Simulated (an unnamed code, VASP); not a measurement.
# Ti in two plane-wave programs

One calculation is typed for both programs; each brings its own data sets and cutoff. How far apart do they land?

Program: the unnamed code. Level of theory: plane waves, with VASP 6.6.1 beside it; single point at PBEsol. Results are calculated unless marked as measured.

In doubt: too few empty bands were carried, so the values of those runs are not to be relied on.

**1. The structure**

It takes space group P6_3/mmc (No. 194, hexagonal). Conventional cell: a = 2.888 Å, b = 2.888 Å, c = 4.580 Å, α = 90.00°, β = 90.00°, γ = 120.00°. Nearest to Ti lie 12 Ti at 2.83 to 2.89 Å.

**2. The unnamed code: single point, PBEsol**

The unnamed code runs on its default PAW (the set named soft_2) files.

A single point gives forces, pressure and levels at one fixed geometry, so differences don't come from the geometry; what else differs is listed under the comparison.

File input.yaml:

```yaml
crystal:
  lattice:
    - [8.664016509, 0.0, 0.0]
    - [-4.3320082545, 7.5032583957, 0.0]
    - [0.0, 0.0, 9.1592675436]
  atoms:
    - { symbol: Ti, position: [0.0, 0.0, 0.0] }
    - { symbol: Ti, position: [0.0, 0.0, 0.5] }
    - { symbol: Ti, position: [0.0, 0.3333333333, 0.0] }
    - { symbol: Ti, position: [0.0, 0.3333333333, 0.5] }
    - { symbol: Ti, position: [0.0, 0.6666666667, 0.0] }
    - { symbol: Ti, position: [0.0, 0.6666666667, 0.5] }
    - { symbol: Ti, position: [0.3333333333, 0.0, 0.0] }
    - { symbol: Ti, position: [0.3333333333, 0.0, 0.5] }
    - { symbol: Ti, position: [0.3333333333, 0.3333333333, 0.0] }
    - { symbol: Ti, position: [0.3333333333, 0.3333333333, 0.5] }
    - { symbol: Ti, position: [0.3333333333, 0.6666666667, 0.0] }
    - { symbol: Ti, position: [0.3333333333, 0.6666666667, 0.5] }
    - { symbol: Ti, position: [0.6666666667, 0.0, 0.0] }
    - { symbol: Ti, position: [0.6666666667, 0.0, 0.5] }
    - { symbol: Ti, position: [0.6666666667, 0.3333333333, 0.0] }
    - { symbol: Ti, position: [0.6666666667, 0.3333333333, 0.5] }
    - { symbol: Ti, position: [0.6666666667, 0.6666666667, 0.0] }
    - { symbol: Ti, position: [0.6666666667, 0.6666666667, 0.5] }
    - { symbol: Ti, position: [0.1111111111, 0.2222222222, 0.25] }
    - { symbol: Ti, position: [0.1111111111, 0.2222222222, 0.75] }
    - { symbol: Ti, position: [0.1111111111, 0.5555555556, 0.25] }
    - { symbol: Ti, position: [0.1111111111, 0.5555555556, 0.75] }
    - { symbol: Ti, position: [0.1111111111, 0.8888888889, 0.25] }
    - { symbol: Ti, position: [0.1111111111, 0.8888888889, 0.75] }
    - { symbol: Ti, position: [0.4444444444, 0.2222222222, 0.25] }
    - { symbol: Ti, position: [0.4444444444, 0.2222222222, 0.75] }
    - { symbol: Ti, position: [0.4444444444, 0.5555555556, 0.25] }
    - { symbol: Ti, position: [0.4444444444, 0.5555555556, 0.75] }
    - { symbol: Ti, position: [0.4444444444, 0.8888888889, 0.25] }
    - { symbol: Ti, position: [0.4444444444, 0.8888888889, 0.75] }
    - { symbol: Ti, position: [0.7777777778, 0.2222222222, 0.25] }
    - { symbol: Ti, position: [0.7777777778, 0.2222222222, 0.75] }
    - { symbol: Ti, position: [0.7777777778, 0.5555555556, 0.25] }
    - { symbol: Ti, position: [0.7777777778, 0.5555555556, 0.75] }
    - { symbol: Ti, position: [0.7777777778, 0.8888888889, 0.25] }
    - { symbol: Ti, position: [0.7777777778, 0.8888888889, 0.75] }
hamiltonian:
  xc: pbesol
  pseudopotentials: { kind: paw }
kpoints:
  mp_grid: { grid: [5, 5, 4] }
scf:
  occupations: { method: methfessel_paxton, width: 0.2 }
  n_extra_bands: 13
output:
  forces: true
  stress: true
  eigenvalues: true
```

Run with:

```sh
dft run input.yaml --threads 8 --pin off --max-ram 18432MiB --backend cpu --events-out ev --progress --plain --runs-dir out
```

Numbers of over 12 decimals in the logs are rounded to 6 here.

The program printed:

```text
scf.n_extra_bands = 13 over 216 filled bands (N_el = 432.0): the run solves 229 bands
Engine: dft, aarch64-unknown-linux-gnu
Pseudopotentials: kind: paw
Pseudopotential: Ti, paw, valence charge 12, recommended cutoff 420 eV (normal), Ti.paw
Functional definition: PBEsol
  exchange = pbesol_x
  correlation = pbesol_c
Crystal: 36 atoms, lattice volume = 595.429 Å³
Basis set: ecut = 420 eV, 11653 PW (Γ), exchange–correlation on 120×120×128 points (8 copies of the dense FFT grid, shifted against one another)
Bands: 229, of which v1, the nominal top of the filled ones, is band 216 counted from 1 (215 counted from 0)
Symmetry: 432 space group operations
Space group: P63/mmc (ITA 194), of the structure as read, at distance tolerance 8.4e-5 Å
k-points: 15 of 100
Non-local potential: Ti, projectors of the file, l = 0: 3, l = 1: 2, l = 2: 3, l = 3: 1
PAW form: soft (Blöchl's): semilocal exchange-correlation on the pseudo side does not see the compensation charge
PAW frozen core: Ti, regenerated for the run's functional, and the local potential with it (the file was generated under x = pbe(κ = 0.804, μ = 0.219515), c = pbe(β = 0.066725))
PAW one-centre angular grid: Ti, 590 points (default); XC on 64 Gauss nodes
Initial density: superposition of atomic densities (neutral atoms: chi_scale 0, normalization atom), corrected by the library's trained network
Initial wavefunctions: pseudopotential atomic-orbital guess
Functional: x = pbesol(κ = 0.804, μ = 0.123457), c = pbesol(β = 0.046)
SCF iter   1: F=—  HF=-89060.327823 eV  |F-HF|=—  |Δ(HF+E_count)|=         —  Δρ=8.65e-3  dr2=3.32e-1  ethr=1.77e-3  ⟨swp⟩=5.9  Hψ=14356  notcnv=0
preconditioner: auto → Kerker (q_TF=auto, 2.586 Å⁻¹)  [metal: Δε(μ)=0.023 eV  Ē_g=2.052 eV  σ=0.200 eV  W_gap=0.10  n_scr=162 (ndim 8)  ℏωp=18.3 eV  f_vac=0.000  D(μ)=35.04/eV (n_scr^D=362)]
SCF iter   2: F=—  HF=-89060.229463 eV  |F-HF|=—  |Δ(HF+E_count)|=   9.84e-2  S|Δr|=    0.00e0  Δρ=3.40e-3  dr2=4.91e-2  ethr=7.69e-5  ⟨swp⟩=2.0  Hψ=5253  notcnv=0
SCF iter   3: F=—  HF=-89060.216048 eV  |F-HF|=—  |Δ(HF+E_count)|=   1.34e-2  S|Δr|=    0.00e0  Δρ=7.34e-4  dr2=1.81e-3  ethr=1.14e-5  ⟨swp⟩=2.1  Hψ=4452  notcnv=0
SCF iter   4: F=—  HF=-89060.216193 eV  |F-HF|=—  |Δ(HF+E_count)|=   1.45e-4  S|Δr|=    0.00e0  Δρ=1.28e-4  dr2=7.71e-5  ethr=4.19e-7  ⟨swp⟩=2.7  Hψ=4589  notcnv=0
SCF iter   5: F=—  HF=-89060.216087 eV  |F-HF|=—  |Δ(HF+E_count)|=   1.06e-4  S|Δr|=    0.00e0  Δρ=2.84e-5  dr2=4.79e-6  ethr=1.78e-8  ⟨swp⟩=2.6  Hψ=4683  notcnv=0
SCF iter   6: F=—  HF=-89060.216086 eV  |F-HF|=—  |Δ(HF+E_count)|=   1.05e-6  S|Δr|=    0.00e0  Δρ=6.61e-6  dr2=2.46e-7  ethr=1.11e-9  ⟨swp⟩=3.0  Hψ=5073  notcnv=0
SCF iter   7: F=-89060.216086 eV  HF=-89060.216086 eV  |F-HF|=1.60e-10  |Δ(HF+E_count)|=   5.23e-8  S|Δr|=    0.00e0  Δρ=9.06e-7  dr2=3.13e-9  ethr=2.31e-11  ⟨swp⟩=5.3  Hψ=11700  notcnv=0
WARN: the bands leave out some 4.593e-2 electrons a cell, over the threshold 1e-3 (by scf.eigensolver.empty_state_threshold): the first level above them, at 14.3683 eV, would hold -4.734e-2 of 2 at k-index 13, k = (0.2000, 0.4000, 0.2500) — raise scf.n_extra_bands (try 260 bands in all)
SCF 1 converged in 7 iterations: F = -89060.216086 eV  dr2 = 3.13e-9
  greatest PAW one-centre occupation: 0.999 electrons in one spin orbital (limit 2), on the Ti atom at site 35 (counted from 0), in its partial waves of l = 0
SCF converged after 7 iterations
Stability not checked: this state was not tested for a lower state beside it, because cold or Methfessel-Paxton smearing, or corrected tetrahedra, fill the levels in a way that the test cannot read (fill_not_monotonic; see scf.lower_state_search)
Free energy (F): -89060.216086 eV
Harris-Foulkes:  -89060.216086 eV  (|F-HF|=1.60e-10)
Internal energy: -89060.272237 eV  (E = F + TS)
E sigma→0 (E₀):  -89060.230124 eV
Entropy (-TS):   0.056151 eV (1.560 meV/atom)
Fermi energy:    14.050901 eV
--- Per-component energies (eV) ---
  E_band       = -5320.264966
  E_kinetic    = 9841.046940
  E_local      = -28303.925714  (includes V_loc(G=0)·N_el)
  E_nonlocal   = 338.571996
  E_hartree    = 11669.857354
  E_xc         = -3493.642010
  E_vxc        = -4390.736129  (∫ρ·V_xc dr)
  E_paw        = -36813.645537  (= ΣΔE_a)
  E_vpaw       = -6144.936676  (= ΣTr[D̂ρ^β])
  E_aug_tail   = 0.003815  (compensation charges beyond the density's cutoff)
  E_ewald      = -42303.556917
  E_core_change = 5.017835  (= ΣΔE_core)
  E_smearing   = 0.056151  (= −TS)
  E_closure    = -0.000000  (closes the sum)
  Σ components = -89060.216086   (vs F -89060.216086, Δ=0.00e0)
--- Forces (eV/Å), atoms counted from 1 ---
  atom   1  Ti     0.00000000     0.00000000     0.00000000
  atom   2  Ti     0.00000000     0.00000000     0.00000000
  atom   3  Ti     0.00000000     0.00000000     0.00000000
  atom   4  Ti    -0.00000000     0.00000000     0.00000000
  atom   5  Ti    -0.00000000     0.00000000     0.00000000
  atom   6  Ti    -0.00000000     0.00000000     0.00000000
  atom   7  Ti    -0.00000000     0.00000000     0.00000000
  atom   8  Ti     0.00000000     0.00000000     0.00000000
  atom   9  Ti    -0.00000000     0.00000000     0.00000000
  atom  10  Ti    -0.00000000     0.00000000     0.00000000
  atom  11  Ti    -0.00000000     0.00000000     0.00000000
  atom  12  Ti    -0.00000000     0.00000000     0.00000000
  atom  13  Ti     0.00000000     0.00000000     0.00000000
  atom  14  Ti    -0.00000000     0.00000000     0.00000000
  atom  15  Ti     0.00000000     0.00000000     0.00000000
  atom  16  Ti     0.00000000     0.00000000     0.00000000
  atom  17  Ti     0.00000000     0.00000000     0.00000000
  atom  18  Ti     0.00000000     0.00000000     0.00000000
  atom  19  Ti    -0.00000000    -0.00000000    -0.00000000
  atom  20  Ti    -0.00000000    -0.00000000    -0.00000000
  atom  21  Ti    -0.00000000    -0.00000000    -0.00000000
  atom  22  Ti    -0.00000000    -0.00000000    -0.00000000
  atom  23  Ti    -0.00000000    -0.00000000    -0.00000000
  atom  24  Ti    -0.00000000    -0.00000000    -0.00000000
[...]
atom  29  Ti     0.00000000    -0.00000000    -0.00000000
  atom  30  Ti    -0.00000000    -0.00000000    -0.00000000
  atom  31  Ti    -0.00000000    -0.00000000    -0.00000000
  atom  32  Ti     0.00000000    -0.00000000    -0.00000000
  atom  33  Ti    -0.00000000    -0.00000000    -0.00000000
  atom  34  Ti     0.00000000    -0.00000000    -0.00000000
  atom  35  Ti     0.00000000    -0.00000000    -0.00000000
  atom  36  Ti     0.00000000    -0.00000000    -0.00000000
  max |Σ_I F_I| component: 1.95e-17 eV/Å
--- Stress (GPa, compression-positive) ---
        1.443531       0.000000       0.000000
       -0.000000       1.443531       0.000000
        0.000000       0.000000       1.127574
  P = ⅓ Tr σ = 1.3382 GPa (13.382 kbar)
--- Band table (eV; the first three rows and the last of 15) ---
  k-point 0: bands = [... 212 lower, 13.8508, 13.8508, 13.8508, 13.8508, 14.1203, 14.1203, 14.2684, 14.2684, ... 9 higher]
  k-point 1: bands = [... 212 lower, 13.9174, 13.9174, 13.9174, 13.9174, 14.0316, 14.2098, 14.2098, 14.2098, ... 9 higher]
  k-point 2: bands = [... 212 lower, 14.0671, 14.0671, 14.0671, 14.0671, 14.0671, 14.0671, 14.0671, 14.0671, ... 9 higher]
  k-point 14: bands = [... 212 lower, 14.0339, 14.0339, 14.0339, 14.0339, 14.2623, 14.2623, 14.2623, 14.2623, ... 9 higher]
```

Wall time 27 s (8 threads of Arm Neoverse V1, shared host); peak memory 6.5 GiB.

The column dr2 measures how far the density is from self-consistency, as an energy; F and HF (Harris–Foulkes) agree once it is small.

The run ends at a pressure of 1.34 GPa.

**3. VASP: single point, PBEsol**

The same cell, functional, mesh and smearing now go to VASP, with its own data sets and cutoff.

Lines of VASP's logs that name or quote its potential files are left out.

File INCAR:

```
SYSTEM = Ti
PREC = Normal
ENCUT = 300
EDIFF = 1E-05
NELM = 120
ISMEAR = 1
SIGMA = 0.2
LREAL = Auto
ALGO = Fast
GGA = PS
LORBIT = 11
LWAVE = .FALSE.
LCHARG = .FALSE.
KPAR = 4
NCORE = 2
```

File POSCAR:

```
Ti
1.0
    8.6640165090      0.0000000000      0.0000000000
   -4.3320082545      7.5032583957      0.0000000000
    0.0000000000      0.0000000000      9.1592675436
Ti
36
Direct
    0.0000000000      0.0000000000      0.0000000000
    0.0000000000      0.0000000000      0.5000000000
    0.0000000000      0.3333333333      0.0000000000
    0.0000000000      0.3333333333      0.5000000000
    0.0000000000      0.6666666667      0.0000000000
    0.0000000000      0.6666666667      0.5000000000
    0.3333333333      0.0000000000      0.0000000000
    0.3333333333      0.0000000000      0.5000000000
    0.3333333333      0.3333333333      0.0000000000
    0.3333333333      0.3333333333      0.5000000000
    0.3333333333      0.6666666667      0.0000000000
    0.3333333333      0.6666666667      0.5000000000
    0.6666666667      0.0000000000      0.0000000000
    0.6666666667      0.0000000000      0.5000000000
    0.6666666667      0.3333333333      0.0000000000
    0.6666666667      0.3333333333      0.5000000000
    0.6666666667      0.6666666667      0.0000000000
    0.6666666667      0.6666666667      0.5000000000
    0.1111111111      0.2222222222      0.2500000000
    0.1111111111      0.2222222222      0.7500000000
    0.1111111111      0.5555555556      0.2500000000
    0.1111111111      0.5555555556      0.7500000000
    0.1111111111      0.8888888889      0.2500000000
    0.1111111111      0.8888888889      0.7500000000
    0.4444444444      0.2222222222      0.2500000000
    0.4444444444      0.2222222222      0.7500000000
    0.4444444444      0.5555555556      0.2500000000
    0.4444444444      0.5555555556      0.7500000000
    0.4444444444      0.8888888889      0.2500000000
    0.4444444444      0.8888888889      0.7500000000
    0.7777777778      0.2222222222      0.2500000000
    0.7777777778      0.2222222222      0.7500000000
    0.7777777778      0.5555555556      0.2500000000
    0.7777777778      0.5555555556      0.7500000000
    0.7777777778      0.8888888889      0.2500000000
    0.7777777778      0.8888888889      0.7500000000
```

File KPOINTS:

```
Automatic mesh
0
Gamma
5 5 4
0 0 0
```

Potentials, in the order of the species: Ti (PBE family, release 64).

Run with:

```sh
mpirun -np 8 vasp_std
```

The program printed:

```text
[banner, memory and clock lines left out]
running    8 mpi-ranks, on    1 nodes
[...]
|                                                                             |
|               ----> ADVICE to this user running VASP <----                  |
|                                                                             |
|     You enforced a specific xc type in the INCAR file but a different       |
|     [... a line on the potential file left out ...]
|     I HOPE YOU KNOW WHAT YOU ARE DOING!                                     |
|                                                                             |

 LDA part: xc-table for (Slater+PW92), standard interpolation
 POSCAR, INCAR and KPOINTS ok, starting setup
[...]
entering main loop
       N       E                     dE             d eps       ncg     rms          rms(c)
DAV:   1     0.428505565176E+03    0.42851E+03   -0.32293E+04  2730   0.895E+02
DAV:   2    -0.231661374369E+03   -0.66017E+03   -0.63977E+03  2730   0.241E+02
DAV:   3    -0.330787065112E+03   -0.99126E+02   -0.93476E+02  4204   0.784E+01
DAV:   4    -0.337939194672E+03   -0.71521E+01   -0.69540E+01  4060   0.232E+01
[...]
RMM:  24    -0.298166497183E+03    0.14965E-04    0.14532E-04   980   0.226E-03    0.208E-04
RMM:  25    -0.298166484859E+03    0.12324E-04    0.12075E-04   888   0.219E-03    0.116E-04
RMM:  26    -0.298166474990E+03    0.98692E-05    0.96839E-05   781   0.214E-03
   1 F= -.29816647E+03 E0= -.29818976E+03  d E =0.698618E-01
```

From OUTCAR (step 3):

```text
  Total        0.2284999      0.2284999     -1.0176919     -0.0000000      0.0000000      0.0000000
  in kB        0.6148465      0.6148465     -2.7384005     -0.0000000      0.0000000      0.0000000
  external PRESSURE =      -0.5029025 kB  Pullay stress =       0.0000000 kB

 POSITION                                       TOTAL-FORCE (eV/Angst)
 -----------------------------------------------------------------------------------
      0.00000      0.00000      0.00000        -0.000000      0.000000     -0.000000
      0.00000      0.00000      4.57963        -0.000000      0.000000     -0.000000
     -1.44400      2.50109      0.00000        -0.000000      0.000000      0.000000
     -1.44400      2.50109      4.57963        -0.000000      0.000000     -0.000000
     -2.88801      5.00217      0.00000        -0.000000      0.000000      0.000000
     -2.88801      5.00217      4.57963        -0.000000      0.000000     -0.000000
      2.88801      0.00000      0.00000        -0.000000      0.000000     -0.000000
      2.88801      0.00000      4.57963        -0.000000      0.000000      0.000000
      1.44400      2.50109      0.00000         0.000000      0.000000     -0.000000
      1.44400      2.50109      4.57963         0.000000      0.000000      0.000000
     -0.00000      5.00217      0.00000         0.000000      0.000000     -0.000000
     -0.00000      5.00217      4.57963         0.000000      0.000000      0.000000
      5.77601      0.00000      0.00000        -0.000000      0.000000      0.000000
      5.77601      0.00000      4.57963        -0.000000      0.000000     -0.000000
[...]
-----------------------------------------------------------------------------------
    total drift:                               -0.000000      0.000000     -0.000000

  FREE ENERGIE OF THE ION-ELECTRON SYSTEM (eV)
  ---------------------------------------------------
  free  energy   TOTEN  =      -298.1664749902 eV

  energy  without entropy=     -298.2363368278  energy(sigma->0) =     -298.18976227

[... 2 further parts left out ...]
[key lines of the parts left out:]
E-fermi :   3.2435
```

The data set Ti keeps the semicore shell frozen, which is cheaper and a little less accurate.

**4. Comparison**

Known differences besides the PAW data sets themselves: the data sets hold 432 valence electrons in the unnamed code (default PAW (the set named soft_2) files) and 144 in VASP; the cutoff is 420 eV in the unnamed code and 300 eV in VASP (PREC = Normal, projectors in real space); the unnamed code makes its cores anew for this functional, VASP keeps those of its PBE data sets; VASP leaves aspherical gradient terms in its spheres out (LASPH is not set), the unnamed code keeps them. Total energies have different zeros and are not compared.

The two programs side by side:

```csv
quantity,unnamed code,VASP,difference
pressure (GPa),1.34,-0.05,+1.39
```

**5. Further runs**

The difference is large enough to ask for its cause, so further runs change the set-up of one program at a time, as the table lists.

```csv
run,difference in pressure (GPa)
as above,1.4
"cores kept as stored, as VASP does, whose cores stay as stored",1.4
```

The further unnamed-code run took 32 s on 8 threads of Arm Neoverse V1, shared host.

**6. Outcome**

| Item | Value |
| --- | --- |
| difference in pressure (single point, PBEsol) | 1.4 GPa |

In words: The difference in pressure is 1.4 GPa (single point, PBEsol), beyond the 1 GPa picked in this series as the mark of a large difference. For single point, PBEsol: no further run halves the difference in pressure; only the unnamed code's side was varied. 2 further runs on this material are not shown. Differences of this kind measure data sets and numerical settings, not the functional's error against experiment.

[Lines on the potential files, build, host, timing and source positions are cut from VASP's logs without a mark.]

[Logs are printed without paths, hosts, clocks, repeated set-up lines and the standing remarks that a program may print on its own settings, such as how far it seeks lower states.]

[Hosts, paths, dates, database ids (printed as entryN), source tags and the programs' standing remarks are cut or masked in the printed files.]
